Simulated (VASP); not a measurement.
Level of theory: PBE GGA with D3 dispersion (Becke-Johnson damping), VASP's PBE PAW potentials (set 64) (plane waves; VASP).

The input files of a VASP run:

**POSCAR**
```
MoSe2 slab of MoSe2/Ni
1
    6.5800000000     0.0000000000     0.0000000000
   -3.2900000000     5.6984470000     0.0000000000
    0.0000000000     0.0000000000    18.3359400000
Mo Se
4 8
Direct
  0.3333330000   0.1666670000   0.5000000000
  0.3333330000   0.6666670000   0.5000000000
  0.8333330000   0.1666670000   0.5000000000
  0.8333330000   0.6666670000   0.5000000000
  0.1666670000   0.3333330000   0.5909670000
  0.1666670000   0.3333330000   0.4090330000
  0.1666670000   0.8333330000   0.5909670000
  0.1666670000   0.8333330000   0.4090330000
  0.6666670000   0.3333330000   0.5909670000
  0.6666670000   0.3333330000   0.4090330000
  0.6666670000   0.8333330000   0.5909670000
  0.6666670000   0.8333330000   0.4090330000
```

INCAR:
```
ALGO = Normal
DIPOL = 0.5 0.5 0.5
EDIFF = 1E-5
EDIFFG = -0.03
ENCUT = 350
GGA = PE
IBRION = 2
IDIPOL = 3
ISIF = 2
ISMEAR = 0
IVDW = 12
LASPH = .TRUE.
LCHARG = .FALSE.
LDIPOL = .TRUE.
LMAXMIX = 4
LREAL = Auto
LWAVE = .TRUE.
NELM = 100
NELMIN = 4
NSW = 70
PREC = Normal
SIGMA = 0.05
SYMPREC = 1E-4
SYSTEM = MoSe2 slab of MoSe2/Ni
```

### KPOINTS
```
Regular mesh
0
Gamma
4 4 1
```

POTCAR, in this order: Mo Se (PBE.64 set). Program: vasp_std.

The run wrote:

File OSZICAR:
```
       N       E                     dE             d eps       ncg     rms          rms(c)
DAV:   1     0.482882198056E+03    0.48288E+03   -0.20980E+04   344   0.935E+02
DAV:   2    -0.195258022343E+02   -0.50241E+03   -0.49538E+03   520   0.216E+02
DAV:   3    -0.821397647823E+02   -0.62614E+02   -0.62285E+02   405   0.870E+01
DAV:   4    -0.840651220201E+02   -0.19254E+01   -0.19202E+01   488   0.169E+01
DAV:   5    -0.841157617606E+02   -0.50640E-01   -0.50595E-01   520   0.258E+00    0.380E+01
DAV:   6    -0.814086198842E+02    0.27071E+01   -0.33065E+01   490   0.184E+01    0.121E+01
DAV:   7    -0.808561806671E+02    0.55244E+00   -0.23824E+01   452   0.172E+01    0.117E+01
DAV:   8    -0.798802032808E+02    0.97598E+00   -0.40774E+00   480   0.714E+00    0.229E+00
DAV:   9    -0.798767277557E+02    0.34755E-02   -0.48819E-01   525   0.251E+00    0.799E-01
DAV:  10    -0.798667224711E+02    0.10005E-01   -0.47886E-02   504   0.770E-01    0.273E-01
DAV:  11    -0.798627083950E+02    0.40141E-02   -0.57078E-03   429   0.265E-01    0.908E-02
DAV:  12    -0.798623616609E+02    0.34673E-03   -0.10136E-03   448   0.970E-02    0.660E-02
DAV:  13    -0.798623161159E+02    0.45545E-04   -0.14902E-03   421   0.105E-01    0.464E-02
DAV:  14    -0.798626441129E+02   -0.32800E-03   -0.41323E-04   528   0.672E-02    0.398E-02
DAV:  15    -0.798629173984E+02   -0.27329E-03   -0.96363E-05   448   0.337E-02    0.122E-02
DAV:  16    -0.798630315014E+02   -0.11410E-03   -0.40398E-05   344   0.159E-02    0.621E-03
DAV:  17    -0.798631675670E+02   -0.13607E-03   -0.33071E-05   344   0.127E-02    0.762E-03
DAV:  18    -0.798632950120E+02   -0.12744E-03   -0.67384E-06   288   0.764E-03    0.194E-03
DAV:  19    -0.798634015777E+02   -0.10657E-03   -0.96923E-06   328   0.607E-03    0.163E-03
DAV:  20    -0.798634248039E+02   -0.23226E-04   -0.11038E-06   240   0.283E-03    0.155E-03
DAV:  21    -0.798634406819E+02   -0.15878E-04   -0.14871E-06   232   0.229E-03    0.277E-04
DAV:  22    -0.798634423850E+02   -0.17031E-05   -0.34230E-07   208   0.117E-03
   1 F= -.84026399E+02 E0= -.84026399E+02  d E =-.840264E+02
```

File OUTCAR:
```
------------------------ aborting loop because EDIFF is reached ----------------------------------------
 Edisp (eV)   -4.16296
  FORCE on cell =-STRESS in cart. coord.  units (eV):
  Direction    XX          YY          ZZ          XY          YZ          ZX
  --------------------------------------------------------------------------------------
  Total      -1.04828    -1.04828     0.38137     0.00000     0.00000     0.00000
  in kB      -2.44287    -2.44287     0.88872     0.00000     0.00000     0.00000
  external pressure =       -1.33 kB  Pullay stress =        0.00 kB
  volume of cell :      687.52
      direct lattice vectors                 reciprocal lattice vectors
     6.580000000  0.000000000  0.000000000     0.151975684  0.087743204  0.000000000
    -3.290000000  5.698447000  0.000000000     0.000000000  0.175486409  0.000000000
     0.000000000  0.000000000 18.335940000     0.000000000  0.000000000  0.054537700
 POSITION                                       TOTAL-FORCE (eV/Angst)
 -----------------------------------------------------------------------------------
      1.64500      0.94974      9.16797        -0.000000     -0.000000      0.000000
     -0.00000      3.79897      9.16797        -0.000000      0.000000      0.000000
      4.93500      0.94974      9.16797        -0.000000      0.000000      0.000000
      3.29000      3.79897      9.16797        -0.000000      0.000000      0.000000
      0.00000      1.89948     10.83594         0.000000      0.000000      0.004873
      0.00000      1.89948      7.50000         0.000000     -0.000000     -0.004873
     -1.64500      4.74870     10.83594         0.000000     -0.000000      0.004873
     -1.64500      4.74870      7.50000        -0.000000     -0.000000     -0.004873
      3.29000      1.89948     10.83594         0.000000      0.000000      0.004873
      3.29000      1.89948      7.50000        -0.000000     -0.000000     -0.004873
      1.64500      4.74870     10.83594         0.000000     -0.000000      0.004873
      1.64500      4.74870      7.50000         0.000000     -0.000000     -0.004873
 -----------------------------------------------------------------------------------
    total drift:                               -0.009228      0.005328      0.000000
  FREE ENERGIE OF THE ION-ELECTRON SYSTEM (eV)
  ---------------------------------------------------
  free  energy   TOTEN  =       -84.0263985533 eV

  energy  without entropy=      -84.0263985533  energy(sigma->0) =      -84.02639855

 reached required accuracy - stopping structural energy minimisation
```
(Selected blocks of OUTCAR.)

The cell is a thin slab with vacuum, built from MoSe2 (2H layered).
